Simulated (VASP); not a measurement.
Input of a VASP 6.6.1 run:

Contents of INCAR:

```
ALGO = Normal ; EDIFF = 1E-6
ENCUT = 520 ; ISIF = 2
ISMEAR = 1 ; LASPH = T
LCHARG = T ; LMIXTAU = T
LREAL = F ; LVHAR = T
LWAVE = F ; METAGGA = R2SCAN
NELM = 100 ; PREC = Accurate
SIGMA = 0.1
```

KPOINTS

```
k-points
0
Gamma
  12 12 10
```

The input POSCAR:

```
YSi2                                    
1.0
    4.0685058718     -0.0000000000     -0.0000000000
   -2.0342529359      3.5234294452     -0.0000000000
    0.0000000000     -0.0000000000      4.0008852518
  Y               Si            
     1     2
Direct
     0.0000000000000000    1.0000000000000000    0.0000000000000000
     0.3333333300000021    0.6666666699999979    0.5000000000000000
     0.6666666699999979    0.3333333300000021    0.5000000000000000
```

Potentials or basis: VASP PAW PBE potentials, release 64 (Y_sv, Si).

Command:

```console
$ cat potpaw_PBE.64/Y_sv/POTCAR potpaw_PBE.64/Si/POTCAR > POTCAR
$ mpirun -np 1 vasp_std > vasp.out
```

Task: What does it give for the pressure?

Result: 0.0 GPa.

Task: What does it give for the band gap on the k mesh?

Result: None (metal or under the smearing width).

Caveat: the PAW data sets were made with another functional, which shifts forces and pressure a little.

The VASP run behind this (3 atoms in its input) needed 2.9 min (wall time) on one MPI rank of Intel Xeon 6975P-C (Granite Rapids). The host was shared, so the time is rough.
